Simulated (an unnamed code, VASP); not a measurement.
**LiZnF3: VASP beside the unnamed code**

One calculation is typed for both programs; each brings its own data sets. How far apart do they land? The cell is generated by rule, not measured, and may not be a known phase. Of the first pair: The two relaxations start from unlike cells of this crystal (the structure described is the unnamed code's start), so only their ends are compared.

Program: the unnamed code. Level of theory: plane waves, with VASP 6.6.1 beside it; PBEsol. Results are calculated unless marked as measured.

## Step 1: Starting point

The structure is trigonal, space group R-3m (No. 166). Conventional cell: a = 5.611 Å, b = 5.611 Å, c = 13.745 Å, α = 90.00°, β = 90.00°, γ = 120.00°. Li has 3 F at 2.23 Å nearest. Nearest to Zn lie 6 F at 1.99 Å. Nearest to F lie 2 Zn at 1.99 Å and 1 Li at 2.23 Å. Farther neighbours and most contacts between anions are not listed.

## Step 2: unnamed code: relaxation of cell and atoms, PBEsol, pair 1

The unnamed code runs on its PAW soft_1 files.

The relaxed volume is the usual yardstick between codes: in a stiff, nearly cubic crystal its relative difference is about their pressure difference at one cell divided by the bulk modulus.

The input, input.yaml:

```yaml
crystal:
  lattice:
    - [3.9677040432, 3.9677040432, 0.0]
    - [3.9677040432, 0.0, 3.9677040432]
    - [3.9677040432, 0.0, -3.9677040432]
  atoms:
    - { symbol: Li, position: [0.0873074599, -0.0436537299, -0.1309611898] }
    - { symbol: Li, position: [-0.0873074599, 0.5436537299, 0.6309611898] }
    - { symbol: Zn, position: [0.5, 0.25, 0.75] }
    - { symbol: Zn, position: [0.5, 0.75, 0.25] }
    - { symbol: F, position: [0.5193530713, -0.0193530713, -0.0193530713] }
    - { symbol: F, position: [0.4806469287, 0.5193530713, 0.5193530713] }
    - { symbol: F, position: [0.0, 0.5, -0.0193530713] }
    - { symbol: F, position: [0.0, 0.0, 0.5193530713] }
    - { symbol: F, position: [0.4806469287, 0.0, 0.5193530713] }
    - { symbol: F, position: [0.5193530713, 0.5, -0.0193530713] }
kpoints:
  mp_grid: { grid: [6, 6, 6] }
hamiltonian:
  xc: pbesol
  pseudopotentials: { kind: paw, paw: { folder: soft_1 }, xc_functional: pbe }
scf:
  occupations: { method: fixed }
output:
  forces: true
  stress: true
  eigenvalues: true
relax:
  adjacent_minimum: "off"
  f_tol: 0.002
  max_steps: 120
  cell: { stress_tol: 0.03 }
```

The run is started by

```console
$ dft run input.yaml --threads 4 --pin off --max-ram 16384MiB --backend cpu --events-out ev --progress --plain --runs-dir out
```

Numbers of over 12 decimals in the logs are rounded to 6 here.

The log of the run:

```text
Engine: dft, x86_64-unknown-linux-gnu
Pseudopotentials: kind: paw
Pseudopotential: Li, paw, valence charge 3, recommended cutoff 420 eV (normal), soft_1/Li.paw
Pseudopotential: Zn, paw, valence charge 12, recommended cutoff 420 eV (normal), soft_1/Zn.paw
Pseudopotential: F, paw, valence charge 7, recommended cutoff 420 eV (normal), soft_1/F.paw
Functional definition: PBEsol
  exchange = pbesol_x
  correlation = pbesol_c
Crystal: 10 atoms, lattice volume = 124.925 Å³
Basis set: ecut = 420 eV, 2421 PW (Γ), exchange–correlation on 80×80×80 points (8 copies of the dense FFT grid, shifted against one another)
Bands: 46, of which v1, the nominal top of the filled ones, is band 36 counted from 1 (35 counted from 0)
Symmetry: 12 space group operations
Space group: R-3m (ITA 166), of the structure as read, at distance tolerance 5.0e-5 Å
k-points: 32 of 216
Non-local potential: Li, projectors of the file, l = 0: 3, l = 1: 2, l = 2: 1
Non-local potential: Zn, projectors of the file, l = 0: 2, l = 1: 2, l = 2: 3, l = 3: 1
Non-local potential: F, projectors of the file, l = 0: 2, l = 1: 2, l = 2: 1
PAW form: soft (Blöchl's): semilocal exchange-correlation on the pseudo side does not see the compensation charge
PAW frozen core: Zn, regenerated for the run's functional, and the local potential with it (the file was generated under x = pbe(κ = 0.804, μ = 0.219515), c = pbe(β = 0.066725))
PAW frozen core: F, regenerated for the run's functional, and the local potential with it (the file was generated under x = pbe(κ = 0.804, μ = 0.219515), c = pbe(β = 0.066725))
PAW one-centre angular grid: Li, 110 points (default); XC on 64 Gauss nodes
PAW one-centre angular grid: Zn, 590 points (default); XC on 64 Gauss nodes
PAW one-centre angular grid: F, 110 points (default); XC on 64 Gauss nodes
Initial density: superposition of atomic densities (chi_scale 0.1, normalization cell, long waves kept (reshape's long-wave potential 0.03 eV rms))
Initial wavefunctions: pseudopotential atomic-orbital guess
Functional: x = pbesol(κ = 0.804, μ = 0.123457), c = pbesol(β = 0.046)
SCF iter   1: F=—  HF=-11786.949655 eV  |F-HF|=—  |Δ(HF+E_count)|=         —  Δρ=1.81e-1  dr2=2.49e1  ethr=3.10e-3  ⟨swp⟩=4.6  Hψ=5845  notcnv=0  defer=234
preconditioner: auto → Resta (q_TF=auto, 2.489 Å⁻¹)  ε∞=3.5  [insulator: Δε(μ)=3.004 eV  Ē_g=17.219 eV  n_scr=26 (ndim 8)  ℏωp=27.4 eV  f_vac=0.103  ε∞_Penn≈3.5]
SCF iter   2: F=—  HF=-11778.304111 eV  |F-HF|=—  |Δ(HF+E_count)|=    8.65e0  Δρ=3.97e-2  dr2=1.63e0  ethr=3.10e-3  ⟨swp⟩=3.2  Hψ=3937  notcnv=0  defer=216
SCF iter   3: F=—  HF=-11777.415066 eV  |F-HF|=—  |Δ(HF+E_count)|=   8.89e-1  Δρ=2.13e-2  dr2=6.41e-1  ethr=2.26e-3  ⟨swp⟩=2.0  Hψ=2691  notcnv=0  defer=247
SCF iter   4: F=—  HF=-11777.313735 eV  |F-HF|=—  |Δ(HF+E_count)|=   1.01e-1  Δρ=1.07e-2  dr2=6.67e-2  ethr=8.90e-4  ⟨swp⟩=2.8  Hψ=2488  notcnv=0  defer=246
SCF iter   5: F=—  HF=-11777.383295 eV  |F-HF|=—  |Δ(HF+E_count)|=   6.96e-2  Δρ=7.64e-3  dr2=4.29e-2  ethr=9.26e-5  ⟨swp⟩=3.0  Hψ=2768  notcnv=0  defer=255
SCF iter   6: F=—  HF=-11777.368624 eV  |F-HF|=—  |Δ(HF+E_count)|=   1.47e-2  Δρ=3.27e-3  dr2=7.11e-3  ethr=5.96e-5  ⟨swp⟩=2.2  Hψ=2310  notcnv=0  defer=256
SCF iter   7: F=—  HF=-11777.369328 eV  |F-HF|=—  |Δ(HF+E_count)|=   7.04e-4  Δρ=1.07e-3  dr2=8.75e-4  ethr=9.87e-6  ⟨swp⟩=2.9  Hψ=2359  notcnv=0  defer=256
SCF iter   8: F=—  HF=-11777.369646 eV  |F-HF|=—  |Δ(HF+E_count)|=   3.19e-4  Δρ=2.19e-4  dr2=4.18e-5  ethr=1.21e-6  ⟨swp⟩=2.2  Hψ=2332  notcnv=0  defer=256
SCF iter   9: F=—  HF=-11777.369683 eV  |F-HF|=—  |Δ(HF+E_count)|=   3.65e-5  Δρ=1.25e-4  dr2=9.79e-6  ethr=5.80e-8  ⟨swp⟩=2.0  Hψ=2398  notcnv=0  defer=248
SCF iter  10: F=—  HF=-11777.369679 eV  |F-HF|=—  |Δ(HF+E_count)|=   3.96e-6  Δρ=1.40e-5  dr2=1.85e-7  ethr=1.36e-8  ⟨swp⟩=2.0  Hψ=2242  notcnv=0  defer=254
SCF iter  11: F=-11777.369679 eV  HF=-11777.369679 eV  |F-HF|=3.38e-8  |Δ(HF+E_count)|=   4.85e-7  Δρ=3.75e-6  dr2=1.48e-8  ethr=1.39e-10  ⟨swp⟩=11.4  Hψ=8074  notcnv=0
SCF 1 converged in 11 iterations: F = -11777.369679 eV  dr2 = 1.48e-8
  greatest PAW one-centre occupation: 0.999 electrons in one spin orbital (limit 2), on the Li atom at site 1 (counted from 0), in its partial waves of l = 0
relax step   1: F+E_penalty+E_count = -11777.36967916 eV  Δ(F+E_penalty+E_count) = +0.000e0 eV  max|allowed force component| = 2.943e-1 eV/Å  Δτ_max = 0.0000 Å  P = +0.809 GPa  Ω = 124.925 Å³  (11 SCF iters, dr2 threshold 1.00e-7 eV, accepted)
[...]
relax step  13: F+E_penalty+E_count = -11777.77889333 eV  Δ(F+E_penalty+E_count) = +1.840e-5 eV  max|allowed force component| = 1.348e-4 eV/Å  Δτ_max = 0.0010 Å  P = +0.001 GPa  Ω = 130.331 Å³  energy of the carried Pulay correction = -2.815e-5 eV  (6 SCF iters, dr2 threshold 2.90e-9 eV, accepted)
[...]
relax step  14: F+E_penalty+E_count = -11777.77892632 eV  Δ(F+E_penalty+E_count) = -3.299e-5 eV  max|allowed force component| = 1.292e-4 eV/Å  Δτ_max = 0.0000 Å  P = +0.001 GPa  Ω = 130.331 Å³  stress off target by 3.25e-3 GPa  SCF on the basis re-selected at this cell (its energy is not comparable with the rows above)  (4 SCF iters)
basis re-selected at this cell: Δ(F+E_penalty+E_count) = -3.299e-5 eV, ΔP = +0.000 GPa vs the last step (what re-selecting the basis moved, of the pressure what is left beyond the Pulay correction that the steps carried, after the strain that the cell walked since its last selection, with what the two solves' SCF thresholds leave and, on support functions, any second-order correction that the steps lacked; it is no m [...]
SCF converged after 4 iterations
Free energy (F): -11777.778926 eV
Harris-Foulkes:  -11777.778926 eV  (|F-HF|=3.82e-11)
Internal energy: -11777.778926 eV  (E = F + TS)
E sigma→0 (E₀):  -11777.778926 eV
Fermi energy:    1.452502 eV
--- Per-component energies (eV) ---
  E_band       = -489.999980
  E_kinetic    = 1508.857064
  E_local      = -9337.466841  (includes V_loc(G=0)·N_el)
  E_nonlocal   = 2147.773661
  E_hartree    = 3612.296082
  E_xc         = -625.871215
  E_vxc        = -709.898120  (∫ρ·V_xc dr)
  E_paw        = -4963.985111  (= ΣΔE_a)
  E_vpaw       = -1323.862070  (= ΣTr[D̂ρ^β])
  E_aug_tail   = 0.004339  (compensation charges beyond the density's cutoff)
  E_ewald      = -4121.236272
  E_core_change = 1.849368  (= ΣΔE_core)
  E_smearing   = -0.000000  (= −TS)
  E_closure    = -0.000000  (closes the sum)
  Σ components = -11777.778926   (vs F -11777.778926, Δ=0.00e0)
--- Forces (eV/Å), atoms counted from 1 ---
  atom   1  Li     0.00006244    -0.00006244    -0.00006244
  atom   2  Li    -0.00006244     0.00006244     0.00006244
  atom   3  Zn     0.00000000     0.00000000     0.00000000
  atom   4  Zn     0.00000000     0.00000000     0.00000000
  atom   5  F     -0.00002986     0.00002986    -0.00012918
  atom   6  F      0.00002986    -0.00002986     0.00012918
  atom   7  F     -0.00002986    -0.00012918     0.00002986
  atom   8  F      0.00002986     0.00012918    -0.00002986
  atom   9  F     -0.00012918    -0.00002986    -0.00002986
  atom  10  F      0.00012918     0.00002986     0.00002986
  max |Σ_I F_I| component: 2.46e-18 eV/Å
--- Stress (GPa, compression-positive) ---
        0.000820      -0.001214      -0.001214
       -0.001214       0.000820       0.001214
       -0.001214       0.001214       0.000820
  P = ⅓ Tr σ = 0.0008 GPa (0.008 kbar)
--- Band table (eV; the first three rows and the last of 32) ---
  k-point 0: bands = [... 32 lower, -0.0380, 0.1475, 1.4477, 1.4477, 5.0850, 9.2620, 9.7007, 11.4728, ... 6 higher]
  k-point 1: bands = [... 32 lower, -0.0854, 0.1235, 1.2981, 1.2981, 5.4359, 9.2652, 9.5067, 10.9378, ... 6 higher]
  k-point 2: bands = [... 32 lower, 0.0126, 0.0683, 0.9367, 0.9367, 6.3126, 8.5418, 9.6291, 10.5121, ... 6 higher]
  k-point 31: bands = [... 32 lower, -0.1283, -0.1011, 0.7490, 0.7864, 8.0430, 8.1272, 9.2790, 9.6990, ... 6 higher]
--- Relaxed structure (11 steps of the walk, 9 accepted, 3 SCFs on fresh bases) ---
  F+E_penalty+E_count = -11777.77892632 eV   max|allowed force component| = 1.292e-4 eV/Å   (the final SCF, on the basis selected at the relaxed cell)
  cell:  # Å, volume = 130.3309 Å³
    - [3.941215, 3.941215, 0.0]
    - [3.941215, 0.0, 3.941215]
    - [4.110567, -0.169352, -4.110567]
  atoms:
    - { symbol: Li, position: [0.147524, -0.073762, -0.221286] }
    - { symbol: Li, position: [-0.147524, 0.573762, 0.721286] }
    - { symbol: Zn, position: [0.5, 0.25, 0.750000] }
    - { symbol: Zn, position: [0.5, 0.750000, 0.25] }
    - { symbol: F, position: [0.531588, -0.032132, -0.031044] }
    - { symbol: F, position: [0.468412, 0.532132, 0.531044] }
    - { symbol: F, position: [-0.00108779, 0.500544, -0.031044] }
    - { symbol: F, position: [0.00108779, -0.000543897, 0.531044] }
    - { symbol: F, position: [0.468412, -0.000543897, 0.531044] }
    - { symbol: F, position: [0.531588, 0.500544, -0.031044] }
```

It took 34 s on 4 threads of Intel Xeon Platinum 8375C at 2.90GHz (Ice Lake), shared host; peak memory 0.64 GiB.

(Part 1 of 2 ends here.)

[Lines on the potential files, build, host, timing and source positions are cut from VASP's logs without a mark.]

[Logs are printed without paths, hosts, clocks, repeated set-up lines and the standing remarks that a program may print on its own settings, such as how far it seeks lower states.]

[Hosts, paths, dates, database ids (printed as entryN), source tags and the programs' standing remarks are cut or masked in the printed files.]

[VASP runs that did not converge can be left out without a line of their own.]
